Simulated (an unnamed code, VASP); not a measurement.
# Cross-check of CdH2Se2 between VASP and the unnamed code

Aim: how closely do two programs agree when they are given the same cell, functional and k mesh? The cell is invented: As first built, before any earlier steps moved the atoms or strained the cell (in the runner's words): Cd for Ca, Se for O in the CaH2O2 structure of space group P-3m1. It may not be a known or stable phase. The two relaxations start from unlike cells of this crystal (the structure described is the unnamed code's start), so only their ends are compared.

Main program and level: unnamed code; plane waves, with VASP 6.6.1 beside it; PBE.

## Step 1: The starting structure

It takes space group P-3m1 (No. 164, trigonal). The conventional cell has a = 3.917 Å, b = 3.917 Å, c = 5.277 Å, α = 90.00°, β = 90.00°, γ = 120.00°. Cd has 6 Se at 2.59 Å nearest. H has 1 Se at 1.06 Å nearest. Se has 1 H at 1.06 Å and 3 Cd at 2.59 Å nearest. It derives from CaH2O2. As first built, before any earlier steps moved the atoms or strained the cell (in the runner's words): Cd for Ca, Se for O in the CaH2O2 structure of space group P-3m1. Farther neighbours and most contacts between anions are not listed.

Coordinates:

```cif
data_structure
_symmetry_space_group_name_H-M 'P-3m1'
_symmetry_Int_Tables_number 164
_cell_length_a 3.9174
_cell_length_b 3.9174
_cell_length_c 5.2768
_cell_angle_alpha 90.000
_cell_angle_beta 90.000
_cell_angle_gamma 120.000
_cell_volume 70.13
loop_
_atom_site_label
_atom_site_type_symbol
_atom_site_symmetry_multiplicity
_atom_site_Wyckoff_symbol
_atom_site_fract_x
_atom_site_fract_y
_atom_site_fract_z
_atom_site_occupancy
Cd1 Cd 1 a 0.00000 0.00000 0.00000 1
H1 H 2 d 0.66667 0.33333 0.56085 1
Se1 Se 2 d 0.66667 0.33333 0.76108 1
```

## Step 2: VASP: relaxation of cell and atoms, PBE

The relaxed volume is the usual yardstick between codes: in a stiff, nearly cubic crystal its relative difference is about their pressure difference at one cell divided by the bulk modulus.

Lines of VASP's logs that name or quote its potential files are left out.

Contents of INCAR:

```
SYSTEM = CdH2Se2
PREC = Accurate
ENCUT = 500
EDIFF = 1E-07
NELM = 120
ISMEAR = 0
SIGMA = 0.03
LREAL = .FALSE.
ALGO = Normal
GGA = PE
NBANDS = 19
LORBIT = 11
LWAVE = .FALSE.
LCHARG = .FALSE.
ISIF = 3
IBRION = 2
NSW = 80
EDIFFG = -0.005
LASPH = .TRUE.
GGA_COMPAT = .FALSE.
NELMIN = 4
EFERMI = MIDGAP
KPAR = 2
```

Contents of POSCAR:

```
CdH2Se2
1.0
    4.4145301614      0.0000000280      0.0000000000
   -2.2072644930      3.8230942936      0.0000000000
    0.0000000000      0.0000000000      6.1935238853
Cd H Se
1 2 2
Direct
    0.0000000000      0.0000000000      0.0000000000
    0.6666664965      0.3333333333      0.5503904392
    0.3333332482      0.6666666667      0.4496093713
    0.6666664965      0.3333333333      0.7906352390
    0.3333332482      0.6666666667      0.2093647610
```

Contents of KPOINTS:

```
Automatic mesh
0
Gamma
6 6 4
0 0 0
```

Potentials, in the order of the species: Cd, H and Se (PBE family, release 64).

Run with:

```console
$ mpirun -np 2 vasp_std
```

Numbers of over 12 decimals in the logs are rounded to 6 here.

The program printed:

```text
[banner, memory and clock lines left out]
running    2 mpi-ranks, on    1 nodes
 distrk:  each k-point on    1 cores,    2 groups
 distr:  one band on    1 cores,    1 groups

 POSCAR found type information on POSCAR CdH Se
 POSCAR found :  3 types and       5 ions
 LDA part: xc-table for (Slater+PW92), standard interpolation
 POSCAR, INCAR and KPOINTS ok, starting setup
 FFT: planning ... GRIDC
 FFT: planning ... GRID_SOFT
 FFT: planning ... GRID
 WAVECAR not read
 entering main loop
       N       E                     dE             d eps       ncg     rms          rms(c)
DAV:   1     0.145631031133E+03    0.14563E+03   -0.11722E+04   920   0.115E+03
DAV:   2    -0.615661257119E+01   -0.15179E+03   -0.14687E+03  1067   0.256E+02
DAV:   3    -0.158546321853E+02   -0.96980E+01   -0.96603E+01  1123   0.656E+01
DAV:   4    -0.159365617399E+02   -0.81930E-01   -0.81893E-01  1023   0.596E+00
DAV:   5    -0.159371884817E+02   -0.62674E-03   -0.62672E-03  1134   0.510E-01    0.773E+00
DAV:   6    -0.153561202301E+02    0.58107E+00   -0.11398E+00  1029   0.119E+01    0.567E+00
DAV:   7    -0.152796982410E+02    0.76422E-01   -0.57546E-01  1048   0.452E+00    0.215E+00
DAV:   8    -0.152778772660E+02    0.18210E-02   -0.71881E-02   945   0.290E+00    0.508E-01
DAV:   9    -0.152781584031E+02   -0.28114E-03   -0.89900E-03  1009   0.114E+00    0.120E-01
DAV:  10    -0.152780251795E+02    0.13322E-03   -0.15799E-03  1040   0.400E-01    0.430E-02
DAV:  11    -0.152781395562E+02   -0.11438E-03   -0.34420E-04  1028   0.145E-01    0.322E-02
DAV:  12    -0.152781344628E+02    0.50935E-05   -0.36682E-05  1015   0.608E-02    0.112E-02
DAV:  13    -0.152781399969E+02   -0.55342E-05   -0.15975E-05   966   0.272E-02    0.324E-03
DAV:  14    -0.152781403939E+02   -0.39695E-06   -0.95504E-07  1085   0.683E-03    0.149E-03
DAV:  15    -0.152781405215E+02   -0.12755E-06   -0.12013E-07   795   0.264E-03    0.465E-04
DAV:  16    -0.152781405952E+02   -0.73792E-07   -0.65101E-08   757   0.145E-03
   1 F= -.15278141E+02 E0= -.15278141E+02  d E =-.152781E+02
[... from here on, the cycles between the ionic steps are left out ...]
   2 F= -.15279099E+02 E0= -.15279099E+02  d E =-.958487E-03
   3 F= -.15279208E+02 E0= -.15279208E+02  d E =-.106719E-02
  12 F= -.15282505E+02 E0= -.15282505E+02  d E =-.114086E-02
  13 F= -.15283284E+02 E0= -.15283284E+02  d E =-.192071E-02
  14 F= -.15283677E+02 E0= -.15283677E+02  d E =-.392733E-03
  15 F= -.15283863E+02 E0= -.15283863E+02  d E =-.578224E-03
  16 F= -.15283879E+02 E0= -.15283879E+02  d E =-.594197E-03
  17 F= -.15284256E+02 E0= -.15284256E+02  d E =-.377598E-03
  18 F= -.15284589E+02 E0= -.15284589E+02  d E =-.710510E-03
  19 F= -.15284621E+02 E0= -.15284621E+02  d E =-.742642E-03
  20 F= -.15284645E+02 E0= -.15284645E+02  d E =-.232960E-04
 trial-energy change:   -0.000023  1 .order   -0.000021   -0.000098    0.000056
 step:   0.4263(harm=  0.4140)  dis= 0.00069  next Energy=   -15.284654 (dE=-0.329E-04)
 bond charge predicted
       N       E                     dE             d eps       ncg     rms          rms(c)
DAV:   1    -0.152846587724E+02   -0.14264E-04   -0.57481E-04   921   0.161E-01    0.205E-02
DAV:   2    -0.152846562570E+02    0.25155E-05   -0.36237E-05   995   0.390E-02    0.800E-03
DAV:   3    -0.152846544255E+02    0.18315E-05   -0.30542E-06  1123   0.121E-02    0.428E-03
DAV:   4    -0.152846540506E+02    0.37486E-06   -0.81512E-07   972   0.637E-03    0.140E-03
DAV:   5    -0.152846539647E+02    0.85904E-07   -0.37896E-08   468   0.193E-03
  21 F= -.15284654E+02 E0= -.15284654E+02  d E =-.327512E-04
 curvature:  -0.28 expect dE=-0.217E-05 dE for cont linesearch -0.172E-07
 trial: gam= 0.07547 g(F)=  0.243E-06 g(S)=  0.761E-05 ort =-0.355E-05 (trialstep = 0.605E+00)
 search vector abs. value=  0.847E-05
 reached required accuracy - stopping structural energy minimisation
```

OUTCAR, selected parts (step 2):

```text
ion  position               nearest neighbor table
   1  0.000  0.000  0.000-   5 2.86   5 2.86   4 2.86   4 2.86   4 2.86   5 2.86
   2  0.667  0.333  0.550-   4 1.49
   3  0.333  0.667  0.450-   5 1.49
   4  0.667  0.333  0.791-   2 1.49   1 2.86   1 2.86   1 2.86
   5  0.333  0.667  0.209-   3 1.49   1 2.86   1 2.86   1 2.86

  LATTYP: Found a hexagonal cell.
 ALAT       =     4.4145301614
 C/A-ratio  =     1.4029859711

 Subroutine GETGRP returns: Found 12 space group operations
 (whereof 12 operations were pure point group operations)

The static configuration has the point symmetry D_3d.

 Found     24 irreducible k-points:

   k-points           NKPTS =     24   k-points in BZ     NKDIM =     24   number of bands    NBANDS=     19

   dimension x,y,z NGX =    32 NGY =   32 NGZ =   48
   dimension x,y,z NGXF=    64 NGYF=   64 NGZF=   96

   ENCUT  =  500.0 eV  36.75 Ry    6.06 a.u.   8.05  8.05 11.29*2*pi/ulx,y,z

   NELECT =      26.0000    total number of electrons

 k-points in reciprocal lattice and weights: Automatic mesh
   0.00000000  0.00000000  0.00000000       0.007
   0.16666667 -0.00000000  0.00000000       0.042
   0.33333333 -0.00000000  0.00000000       0.042
   0.50000000  0.00000000  0.00000000       0.021
   0.16666667  0.16666667  0.00000000       0.042
   0.33333333  0.16666667  0.00000000       0.083
   0.33333333  0.33333333  0.00000000       0.014
   0.00000000  0.00000000  0.25000000       0.014
   0.16666667 -0.00000000  0.25000000       0.042
[...]
0.33333333  0.16666667  0.50000000       0.083
   0.33333333  0.33333333  0.50000000       0.014

 average (electrostatic) potential at core
       1 -40.8468       2 -37.5308       3 -37.5308       4 -57.4069       5 -57.4069

 E-fermi :   0.6187

 k-point     1 :       0.0000    0.0000    0.0000
  band No.  band energies     occupation
    ...
      9      -3.2808      2.00000
     10      -0.4793      2.00000
     11      -0.4793      2.00000
     12      -0.3712      2.00000
     13      -0.3712      2.00000
     14       1.0916      0.00000
     15       2.9614      0.00000
     16       5.3231      0.00000
     17       6.1576      0.00000
     18       6.1576      0.00000
    ...

 k-point     2 :       0.1667   -0.0000    0.0000
  band No.  band energies     occupation
    ...
      9      -3.3326      2.00000
     10      -1.7895      2.00000
     11      -1.0585      2.00000
     12      -0.7818      2.00000
     13      -0.0201      2.00000
     14       2.3113      0.00000
     15       3.6358      0.00000
     16       4.5013      0.00000
     17       6.5778      0.00000
     18       6.6671      0.00000
    ...

 k-point     3 :       0.3333   -0.0000    0.0000
  band No.  band energies     occupation
    ...
      9      -3.7058      2.00000
     10      -2.8754      2.00000
     11      -1.6283      2.00000
     12      -1.5933      2.00000
     13       0.1214      2.00000
     14       3.0038      0.00000
     15       3.8209      0.00000
     16       5.0962      0.00000
     17       6.2553      0.00000
     18       6.5077      0.00000
    ...

  Total        0.0136316      0.0136316      0.0204100      0.0000000      0.0000000     -0.0000000
  in kB        0.1992954      0.1992953      0.2983975      0.0000000      0.0000000     -0.0000000
  external PRESSURE =       0.2323294 kB  Pullay stress =       0.0000000 kB

  energy-cutoff  :      500.00
  volume of cell :      109.59
      direct lattice vectors                 reciprocal lattice vectors
     4.426805274  0.000000030  0.000000000     0.225896540  0.130421427  0.000000000
    -2.213402046  3.833724844 -0.000000000    -0.000000002  0.260842923  0.000000000
    -0.000000000 -0.000000000  6.457254831    -0.000000000  0.000000000  0.154864571

 POSITION                                       TOTAL-FORCE (eV/Angst)
 -----------------------------------------------------------------------------------
     -0.00000     -0.00000      6.45725         0.000000     -0.000000      0.000000
      2.21340      1.27791      3.67460         0.000000     -0.000000     -0.001483
      0.00000      2.55582      2.78265        -0.000000      0.000000      0.001483
      2.21340      1.27791      5.16176         0.000000     -0.000000     -0.000562
      0.00000      2.55582      1.29549        -0.000000      0.000000      0.000562
 -----------------------------------------------------------------------------------
    total drift:                                0.000498     -0.000000      0.000004

  FREE ENERGIE OF THE ION-ELECTRON SYSTEM (eV)
  ---------------------------------------------------
  free  energy   TOTEN  =       -15.2846539647 eV

  energy  without entropy=      -15.2846539647  energy(sigma->0) =      -15.28465396

 reached required accuracy - stopping structural energy minimisation

 total charge
# of ion       s       p       d       tot
------------------------------------------
    1        0.384   0.239   9.574  10.196
    2        0.519   0.025   0.000   0.543
    3        0.519   0.025   0.000   0.543
    4        1.454   2.386   0.036   3.876
    5        1.454   2.386   0.036   3.876
--------------------------------------------------
tot          4.329   5.062   9.645  19.036

[... 3 further parts left out ...]
```

CONTCAR:

```
CdH2Se2
   1.00000000000000
     4.4268052737841748    0.0000000299020363    0.0000000000000000
    -2.2134020459781341    3.8337248441983180   -0.0000000000000000
    -0.0000000000000000   -0.0000000000000000    6.4572548309650113
  Cd              H               Se
     1     2     2
Direct
     0.0000000000000000    0.0000000000000000    1.0000000000000000
     0.6666664964999995    0.3333333332999970    0.5690655116662726
     0.3333332481999989    0.6666666667000030    0.4309342988337278
     0.6666664964999995    0.3333333332999970    0.7993743627834304
     0.3333332481999989    0.6666666667000030    0.2006256372165695
```

The run keeps the 12 symmetry operations of its start, so it cannot find a distortion of lower symmetry.

(Continued in part 2 of 2.)

[Lines on the potential files, build, host, timing and source positions are cut from VASP's logs without a mark.]

[Logs are printed without paths, hosts, clocks, repeated set-up lines and the standing remarks that a program may print on its own settings, such as how far it seeks lower states.]

[Hosts, paths, dates, database ids (printed as entryN), source tags and the programs' standing remarks are cut or masked in the printed files.]

[VASP runs that did not converge can be left out without a line of their own.]
